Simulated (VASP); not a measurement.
These are PBEsol GGA, VASP's PBE PAW potentials (set 64) (plane waves; VASP 6.6.1) values and carry that method's errors.

The input files of a VASP run:

**POSCAR**
```
BAs
1
    4.6299302452     0.0000000000     0.0000000000
    0.0000000000     3.2792206518     0.0000000000
    0.0000000000     0.0000000000     3.4168961625
B As
2 2
Direct
  0.0024155450   0.0000000000   0.0000000000
  0.5024155450   0.5000000000   0.5000000000
  0.2475844550   0.0000000000   0.5000000000
  0.7475844550   0.5000000000   0.0000000000
```

File KPOINTS:
```
Automatic mesh
0
Gamma
5 7 7
0 0 0
```

### INCAR
```
SYSTEM = BAs
PREC = Accurate
ENCUT = 620
EDIFF = 1E-6
NELM = 100
ALGO = Normal
LREAL = .FALSE.
LASPH = .TRUE.
ISMEAR = 0
SIGMA = 0.05
GGA = PS
LMAXMIX = 4
LWAVE = .FALSE.
LCHARG = .FALSE.
IBRION = 2
ISIF = 3
NSW = 30
EDIFFG = -0.01
LATTICE_CONSTRAINTS = .FALSE. .FALSE. .TRUE.
```

POTCAR, in this order: B As (PBE.64 set). Program: vasp_std.

Output

**OUTCAR**
```
 ion  position               nearest neighbor table
   1  0.002  0.000  0.000-   4 2.02   4 2.02   3 2.05   3 2.05
   2  0.502  0.500  0.500-   3 2.02   3 2.02   4 2.05   4 2.05
   3  0.248  0.000  0.500-   2 2.02   2 2.02   1 2.05   1 2.05
   4  0.748  0.500  0.000-   1 2.02   1 2.02   2 2.05   2 2.05
  LATTYP: Found a simple orthorhombic cell.
 ALAT       =     3.2792206518
 B/A-ratio  =     1.0419842168
 C/A-ratio  =     1.4118995752
 Subroutine PRICEL returns following result:
  LATTYP: Found a body centered orthorhombic cell.
 ALAT       =     3.2792206518
 B/A-ratio  =     1.0419842168
 C/A-ratio  =     1.4118995752
 Subroutine GETGRP returns: Found  4 space group operations
The static configuration has the point symmetry C_2v.
The dynamic configuration has the point symmetry C_2v.
 Subroutine INISYM returns: Found  4 space group operations
 Subroutine IBZKPT returns following result:
 Found     48 irreducible k-points:

 Following reciprocal coordinates:
            Coordinates               Weight
  0.000000  0.000000  0.000000      1.000000
  0.200000  0.000000  0.000000      2.000000
  0.400000  0.000000  0.000000      2.000000
  0.000000  0.142857  0.000000      2.000000
  0.200000  0.142857  0.000000      4.000000
  0.400000  0.142857  0.000000      4.000000
  0.000000  0.285714  0.000000      2.000000
  0.200000  0.285714  0.000000      4.000000
  0.400000  0.285714  0.000000      4.000000
  0.000000  0.428571  0.000000      2.000000
  0.200000  0.428571  0.000000      4.000000
  0.400000  0.428571  0.000000      4.000000
  0.000000  0.000000  0.142857      2.000000
  0.200000  0.000000  0.142857      4.000000
  0.400000  0.000000  0.142857      4.000000
  0.000000  0.142857  0.142857      4.000000
  0.200000  0.142857  0.142857      8.000000
  0.400000  0.142857  0.142857      8.000000
  0.000000  0.285714  0.142857      4.000000
  0.200000  0.285714  0.142857      8.000000
  0.400000  0.285714  0.142857      8.000000
  0.000000  0.428571  0.142857      4.000000
  0.200000  0.428571  0.142857      8.000000
  0.400000  0.428571  0.142857      8.000000
  0.000000  0.000000  0.285714      2.000000
  0.200000  0.000000  0.285714      4.000000
  0.400000  0.000000  0.285714      4.000000
  0.000000  0.142857  0.285714      4.000000
  0.200000  0.142857  0.285714      8.000000
  0.400000  0.142857  0.285714      8.000000
  0.000000  0.285714  0.285714      4.000000
  0.200000  0.285714  0.285714      8.000000
  0.400000  0.285714  0.285714      8.000000
  0.000000  0.428571  0.285714      4.000000
  0.200000  0.428571  0.285714      8.000000
  0.400000  0.428571  0.285714      8.000000
  0.000000  0.000000  0.428571      2.000000
  0.200000  0.000000  0.428571      4.000000
  0.400000  0.000000  0.428571      4.000000
  0.000000  0.142857  0.428571      4.000000
   k-points           NKPTS =     48   k-points in BZ     NKDIM =     48   number of bands    NBANDS=     12
   number of dos      NEDOS =    301   number of ions     NIONS =      4
   total plane-waves  NPLWV =  31360
   dimension x,y,z NGX =    40 NGY =   28 NGZ =   28
   dimension x,y,z NGXF=    80 NGYF=   56 NGZF=   56
   ions per type =               2   2
   PREC   = accura    normal or accurate (medium, high low for compatibility)
   ISTART =      0    job   : 0-new  1-cont  2-samecut
   ICHARG =      2    charge: 1-file 2-atom 10-const
   ISPIN  =      1    spin polarized calculation?
   LNONCOLLINEAR =      F non collinear calculations
   LSORBIT =      F    spin-orbit coupling
...
```

### OSZICAR
```
       N       E                     dE             d eps       ncg     rms          rms(c)
DAV:   1     0.538937475618E+02    0.53894E+02   -0.78339E+03  1152   0.136E+03
DAV:   2    -0.220828886084E+02   -0.75977E+02   -0.70005E+02  1576   0.189E+02
DAV:   3    -0.256623158213E+02   -0.35794E+01   -0.35415E+01  1456   0.440E+01
DAV:   4    -0.257031219389E+02   -0.40806E-01   -0.40723E-01  1440   0.458E+00
DAV:   5    -0.257038323425E+02   -0.71040E-03   -0.71015E-03  1476   0.484E-01    0.736E+00
DAV:   6    -0.244694839375E+02    0.12343E+01   -0.22879E+00  1392   0.926E+00    0.370E+00
DAV:   7    -0.243096699645E+02    0.15981E+00   -0.42594E-01  1588   0.402E+00    0.130E+00
DAV:   8    -0.242896384178E+02    0.20032E-01   -0.35424E-02  1404   0.136E+00    0.176E-01
DAV:   9    -0.242897755770E+02   -0.13716E-03   -0.15731E-03  1416   0.308E-01    0.744E-02
DAV:  10    -0.242898752623E+02   -0.99685E-04   -0.32563E-04  1412   0.113E-01    0.240E-02
DAV:  11    -0.242898782159E+02   -0.29536E-05   -0.27702E-05  1496   0.414E-02    0.158E-02
DAV:  12    -0.242898775755E+02    0.64040E-06   -0.31426E-06  1300   0.115E-02
   1 F= -.24289878E+02 E0= -.24289878E+02  d E =-.242899E+02
```

**OUTCAR**
```
------------------------ aborting loop because EDIFF is reached ----------------------------------------
  FORCE on cell =-STRESS in cart. coord.  units (eV):
  Direction    XX          YY          ZZ          XY          YZ          ZX
  --------------------------------------------------------------------------------------
  Total        3.4301660      4.2011103     -0.0032456      0.0000000      0.0000000      0.0000000
  in kB      105.9372890    129.7471411     -0.1002361      0.0000000      0.0000000      0.0000000
  external PRESSURE =      78.5280647 kB  Pullay stress =       0.0000000 kB
  volume of cell :       51.88
      direct lattice vectors                 reciprocal lattice vectors
     4.629930245  0.000000000  0.000000000     0.215985975  0.000000000  0.000000000
     0.000000000  3.279220652  0.000000000     0.000000000  0.304950507  0.000000000
     0.000000000  0.000000000  3.416896163     0.000000000  0.000000000  0.292663269
  FREE ENERGIE OF THE ION-ELECTRON SYSTEM (eV)
  ---------------------------------------------------
  free  energy   TOTEN  =       -24.2898775755 eV

  energy  without entropy=      -24.2898775755  energy(sigma->0) =      -24.28987758

 reached required accuracy - stopping structural energy minimisation
```
(Selected blocks of OUTCAR.)

The compound is BAs in the zinc blende structure. This cell is a film held at an in-plane strain of -3 % and -3 %.
